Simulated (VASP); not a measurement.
# YbSn (P4/mmm) in VASP: notebook

The runs below take YbSn through single point, with PBEsol.

Program: VASP 6.6.1. These are calculated values, not measurements. Logs are shortened: lines on timing, memory, paths and dates and some standing lists are left out, and cuts for length are marked.

### Step 1. The cell of the first run

The structure is tetragonal, space group P4/mmm (No. 123). Conventional cell: a = 3.399 Å, b = 3.399 Å, c = 4.399 Å, α = 90.00°, β = 90.00°, γ = 90.00°. Yb (site symmetry 4/mmm) has 8 Sn at 3.26 Å and 6 Yb at 3.40 to 4.40 Å within 4.4 Å. Within 4.4 Å of Sn (site symmetry 4/mmm) lie 8 Yb at 3.26 Å and 6 Sn at 3.40 to 4.40 Å.

### Step 2. Single point, PBEsol

The input, INCAR:

```
SYSTEM = YbSn
PREC = Accurate ; ENCUT = 520
EDIFF = 1E-6 ; ISMEAR = 0
SIGMA = 0.15 ; LREAL = .False.
LASPH = .True. ; NELM = 100
ALGO = Normal ; ISIF = 2
LWAVE = .False. ; LCHARG = .False.
GGA = PS ; NBANDS = 26
```

The input, KPOINTS:

```
regular mesh
0
Gamma
  14 14 10
  0 0 0
```

The input, POSCAR:

```
YbSn
1.0
    3.3987954699      0.0000000000      0.0000000000
    0.0000000000      3.3987954699      0.0000000000
    0.0000000000      0.0000000000      4.3989803339
Yb Sn
1 1
Direct
    0.0000000000      0.0000000000      0.0000000000
    0.5000000000      0.5000000000      0.5000000000
```

Potentials or basis: VASP PAW PBE potentials, release 64 (Yb, Sn_d).

Run with:

```
$ cat potpaw_PBE.64/Yb/POTCAR potpaw_PBE.64/Sn_d/POTCAR > POTCAR
$ mpirun -np 1 vasp_std > vasp.out
```

OUTCAR:

```text
SYSTEM = YbSn
   PREC = Accurate
   ENCUT = 520
   EDIFF = 1E-6
   ISMEAR = 0
   LREAL = .False.
   LASPH = .True.
   NELM = 100
   ISIF = 2
   GGA = PS

 ion  position               nearest neighbor table
   1  0.000  0.000  0.000-   2 3.26   2 3.26   2 3.26   2 3.26   2 3.26   2 3.26   2 3.26   2 3.26

   2  0.500  0.500  0.500-   1 3.26   1 3.26   1 3.26   1 3.26   1 3.26   1 3.26   1 3.26   1 3.26

  LATTYP: Found a simple tetragonal cell.
 ALAT       =     3.3987954699
 C/A-ratio  =     1.2942762731

  Lattice vectors:

 A1 = (   3.3987954699,   0.0000000000,   0.0000000000)
 A2 = (   0.0000000000,   3.3987954699,   0.0000000000)
 A3 = (   0.0000000000,   0.0000000000,   4.3989803339)

Analysis of symmetry for initial positions (statically):
=====================================================================
 Subroutine PRICEL returns:
 Original cell was already a primitive cell.

 Routine SETGRP: Setting up the symmetry group for a
 simple tetragonal supercell.

 Subroutine GETGRP returns: Found 16 space group operations
 (whereof 16 operations were pure point group operations)
 out of a pool of 16 trial point group operations.

The static configuration has the point symmetry D_4h.

Analysis of symmetry for dynamics (positions and initial velocities):
=====================================================================
 Subroutine PRICEL returns:
 Original cell was already a primitive cell.

 Routine SETGRP: Setting up the symmetry group for a
 simple tetragonal supercell.

 Subroutine GETGRP returns: Found 16 space group operations
 (whereof 16 operations were pure point group operations)
 out of a pool of 16 trial point group operations.

The dynamic configuration has the point symmetry D_4h.

 Subroutine INISYM returns: Found 16 space group operations
 (whereof 16 operations are pure point group operations),
 and found     1 'primitive' translations

----------------------------------------------------------------------------------------

                                     Primitive cell

  volume of cell :      50.8162

  direct lattice vectors                    reciprocal lattice vectors
     3.398795470  0.000000000  0.000000000     0.294221882  0.000000000  0.000000000
     0.000000000  3.398795470  0.000000000     0.000000000  0.294221882  0.000000000
     0.000000000  0.000000000  4.398980334     0.000000000  0.000000000  0.227325408

  length of vectors
     3.398795470  3.398795470  4.398980334     0.294221882  0.294221882  0.227325408

  position of ions in fractional coordinates (direct lattice)
     0.000000000  0.000000000  0.000000000
     0.500000000  0.500000000  0.500000000

  ion indices of the primitive-cell ions
   primitive index   ion index
                 1           1
                 2           2

----------------------------------------------------------------------------------------

 KPOINTS: regular mesh

Automatic generation of k-mesh.
 Grid dimensions read from file:
 generate k-points for:   14   14   10

 Generating k-lattice:

  Cartesian coordinates                     Fractional coordinates (reciprocal lattice)
     0.021015849  0.000000000  0.000000000     0.071428571  0.000000000  0.000000000
     0.000000000  0.021015849  0.000000000     0.000000000  0.071428571  0.000000000
     0.000000000  0.000000000  0.022732541     0.000000000  0.000000000  0.100000000

  Length of vectors
     0.021015849  0.021015849  0.022732541

  Shift w.r.t. Gamma in fractional coordinates (k-lattice)
     0.000000000  0.000000000  0.000000000

 Subroutine IBZKPT returns following result:
 ===========================================

 Found    216 irreducible k-points:

 Following reciprocal coordinates:
            Coordinates               Weight
  0.000000  0.000000  0.000000      1.000000
  0.071429  0.000000  0.000000      4.000000
  0.142857  0.000000  0.000000      4.000000
  0.214286  0.000000  0.000000      4.000000
  0.285714  0.000000  0.000000      4.000000
  0.357143  0.000000  0.000000      4.000000
[... 16 lines left out ...]
  0.285714  0.214286  0.000000      8.000000
  0.357143  0.214286  0.000000      8.000000
 [... further k-points ...]
   k-points           NKPTS =    216   k-points in BZ     NKDIM =    216   number of bands    NBANDS=     26
   number of dos      NEDOS =    301   number of ions     NIONS =      2
   total plane-waves  NPLWV =  28224
   dimension x,y,z NGX =    28 NGY =   28 NGZ =   36
   dimension x,y,z NGXF=    56 NGYF=   56 NGZF=   72
   ions per type =               1   1
   NGX,Y,Z   is equivalent  to a cutoff of  13.70, 13.70, 13.61 a.u.
   NGXF,Y,Z  is equivalent  to a cutoff of  27.39, 27.39, 27.21 a.u.
 SYSTEM =  YbSn
   PREC   = accura    normal or accurate (medium, high low for compatibility)
   ISTART =      0    job   : 0-new  1-cont  2-samecut
   ICHARG =      2    charge: 1-file 2-atom 10-const
   ISPIN  =      1    spin polarized calculation?
   LNONCOLLINEAR =      F non collinear calculations
   LSORBIT =      F    spin-orbit coupling
   LASPH  =      T    aspherical Exc in radial PAW
   ENCUT  =  520.0 eV  38.22 Ry    6.18 a.u.   6.32  6.32  8.18*2*pi/ulx,y,z
   NELM   =    100;   NELMIN=  2; NELMDL= -5     # of ELM steps
   EDIFF  = 0.1E-05   stopping-criterion for ELM
   LREAL  =      F    real-space projection
   EDIFFG = 0.1E-04   stopping-criterion for IOM
   NSW    =      0    number of steps for IOM
   IBRION =     -1    ionic relax: 0-MD 1-quasi-New 2-CG
   NFREE  =      0    steps in history (QN), initial steepest desc. (CG)
   ISIF   =      2    stress and relaxation
   ISYM   =      2    0-nonsym 1-usesym 2-fastsym
   POTIM  = 0.5000    time-step for ionic-motion
   TEBEG  =    0.0;   TEEND  =   0.0 temperature during run
   PSTRESS=    0.0 pullay stress
   NELECT =      38.0000    total number of electrons
   NUPDOWN=      -1.0000    fix difference up-down
   EMIN   =  10.00;   EMAX   =-10.00  energy-range for DOS
   EFERMI =   0.00;   METHOD = LEGACY
   ISMEAR =     0;   SIGMA  =   0.15  broadening in eV -4-tet -1-fermi 0-gaus
   EFERMI_NEDOS =   21; number of points for ismear=-14 and -15
   IALGO  =     38    algorithm
   IMIX   =      4    mixing-type and parameters
     AMIX     =   0.40;   BMIX     =  1.00
     AMIX_MAG =   1.60;   BMIX_MAG =  1.00
  volume/ion in A,a.u.               =      25.41       171.46
  Fermi-wavevector in a.u.,A,eV,Ry     =   1.485942  2.808024 30.042005  2.208025
  Thomas-Fermi vector in A             =   2.599291
   LORBIT       =      0    0 simple, 1 ext, 2 COOP (PROOUT), +10 PAW based schemes
   GGA     = PS    functional components
   LHFCALC =     F    Hartree Fock is set to
   AEXX    =    0.0000 exact exchange contribution
   IVDW    =     0    specifies the selected vdW correction
   LEPSILON=     F    determine dielectric tensor
   LRPA    =     F    only Hartree local field effects (RPA)
 non-spin polarized calculation
 Gauss-broadening in eV      SIGMA  =   0.15
  energy-cutoff  :      520.00
  volume of cell :       50.82
 maximum number of plane-waves:      1388
 NGX is ok and might be reduce to    28
   NGX = 13   NGY = 13   NGZ = 17

 number of electron      37.9999991 magnetization

 Free energy of the ion-electron system (eV)
  ---------------------------------------------------
  ext. energy  EPLUGINS =         0.00000000
  ---------------------------------------------------
  free energy    TOTEN  =        -9.57691300 eV

  energy without entropy =       -9.56098766  energy(sigma->0) =       -9.56895033

 E-fermi :   5.7114     XC(G=0): -11.0140

 val. band max:        5.7050599893   @ k =   0.0000   0.0000   0.0000
 cond. band min:       5.7127450881   @ k =   0.5000   0.2857   0.0000
 fundamental gap:      0.0076850988
 Fermi energy:         5.7113604770

 k-point     1 :       0.0000    0.0000    0.0000
  band No.  band energies     occupation
      1     -45.9161      2.00000
      2     -18.2603      2.00000
      3     -18.0856      2.00000
      4     -18.0856      2.00000
      5     -15.4306      2.00000
      6     -15.2958      2.00000
[... 18 lines left out ...]
     25      11.0583      0.00000
     26      12.2669      0.00000

 k-point     2 :       0.0714    0.0000    0.0000
  band No.  band energies     occupation
      1     -45.9151      2.00000
      2     -18.2586      2.00000
      3     -18.1086      2.00000
      4     -18.0839      2.00000
      5     -15.4255      2.00000
      6     -15.2975      2.00000
[... 18 lines left out ...]
     25      11.6241      0.00000
     26      12.2512      0.00000

 k-point     3 :       0.1429    0.0000    0.0000
  band No.  band energies     occupation
      1     -45.9126      2.00000
      2     -18.2538      2.00000
      3     -18.1722      2.00000
      4     -18.0792      2.00000
      5     -15.4117      2.00000
      6     -15.3024      2.00000
[... 18 lines left out ...]
     25      12.2662      0.00000
     26      12.3376      0.00000

 k-point     4 :       0.2143    0.0000    0.0000
  band No.  band energies     occupation
      1     -45.9089      2.00000
      2     -18.2626      2.00000
      3     -18.2469      2.00000
      4     -18.0723      2.00000
      5     -15.3940      2.00000
      6     -15.3093      2.00000
[... 18 lines left out ...]
     25      12.4198      0.00000
     26      12.8023      0.00000
[... 496 lines left out ...]
      1     -45.9018      2.00000
      2     -18.2530      2.00000
      3     -18.2334      2.00000
      4     -18.2287      2.00000
      5     -15.3479      2.00000
      6     -15.3278      2.00000
[... 18 lines left out ...]
     25      12.5509      0.00000
     26      14.2653      0.00000

 k-point    23 :       0.2857    0.2143    0.0000
  band No.  band energies     occupation
      1     -45.8978      2.00000
      2     -18.3392      2.00000
      3     -18.2312      2.00000
      4     -18.2182      2.00000
      5     -15.3382      2.00000
      6     -15.3262      2.00000
[... 18 lines left out ...]
     25      12.8233      0.00000
     26      13.6798      0.00000

 k-point    24 :       0.3571    0.2143    0.0000
  band No.  band energies     occupation
      1     -45.8941      2.00000
      2     -18.4227      2.00000
      3     -18.2218      2.00000
      4     -18.2087      2.00000
      5     -15.3475      2.00000
      6     -15.3110      2.00000
[... 18 lines left out ...]
     25      12.7322      0.00000
     26      12.9571      0.00000

 [... further k-points ...]
[... 5 lines left out ...]
  --------------------------------------------------------------------------------------
  -------------------------------------------------------------------------------------
  Total       -0.2932198     -0.2932198     -0.3992483      0.0000000      0.0000000     -0.0000000
  in kB       -9.2448905     -9.2448905    -12.5878494      0.0000000      0.0000000     -0.0000000
  external PRESSURE =     -10.3592101 kB  Pullay stress =       0.0000000 kB

 VOLUME and BASIS-vectors are now :
 -----------------------------------------------------------------------------
  energy-cutoff  :      520.00
  volume of cell :       50.82
      direct lattice vectors                 reciprocal lattice vectors
     3.398795470  0.000000000  0.000000000     0.294221882  0.000000000  0.000000000
     0.000000000  3.398795470  0.000000000     0.000000000  0.294221882  0.000000000
     0.000000000  0.000000000  4.398980334     0.000000000  0.000000000  0.227325408

 POSITION                                       TOTAL-FORCE (eV/Angst)
 -----------------------------------------------------------------------------------
      0.00000      0.00000      0.00000         0.000000      0.000000      0.000000
      1.69940      1.69940      2.19949         0.000000      0.000000      0.000000
 -----------------------------------------------------------------------------------
    total drift:                               -0.000000      0.000000      0.000000

  FREE ENERGIE OF THE ION-ELECTRON SYSTEM (eV)
  ---------------------------------------------------
  free  energy   TOTEN  =        -9.5769130047 eV

  energy  without entropy=       -9.5609876630  energy(sigma->0) =       -9.56895033
```

Wall time 7.3 min (1 thread of Intel Xeon Platinum 8488C (Sapphire Rapids), shared host); peak memory 0.43 GiB.

What came out:

```
Free energy            : -9.5769 eV
Pressure               : -1.0 GPa
Band gap on the k mesh : zero (bands 19 and 20 overlap by 1.29 eV)
```

Stress tensor (GPa, compression positive):
```
-0.92  0.00  0.00
 0.00 -0.92  0.00
 0.00  0.00 -1.26
```

Levels at points of the mesh, in eV from the Fermi level:
| k point | band 17 | band 18 | band 19 | band 20 | band 21 | band 22 |
| --- | --- | --- | --- | --- | --- | --- |
| (0.00, 0.00, 0.00) | -0.43 | -0.43 | -0.01 | 0.59 | 3.65 | 3.65 |
| (0.50, 0.00, 0.00) | -0.40 | -0.37 | -0.35 | 1.01 | 2.53 | 4.57 |
| (0.50, 0.50, 0.00) | -0.36 | -0.29 | -0.29 | 0.30 | 1.83 | 1.83 |
| (0.00, 0.00, 0.50) | -0.38 | -0.38 | 0.82 | 1.96 | 1.96 | 3.18 |
| (0.50, 0.00, 0.50) | -0.46 | -0.39 | -0.35 | -0.35 | 3.81 | 4.21 |
| (0.50, 0.50, 0.50) | -0.41 | -0.41 | -0.38 | -0.34 | 3.24 | 4.08 |

Caveat: the PAW data sets were made with another functional, which shifts forces and pressure a little; spin-orbit coupling is left out, which moves the levels of the heavy elements. Spin polarisation is off, so any magnetic state and its effect on volume and gap are missing.

(Part 1 of 2 ends here.)
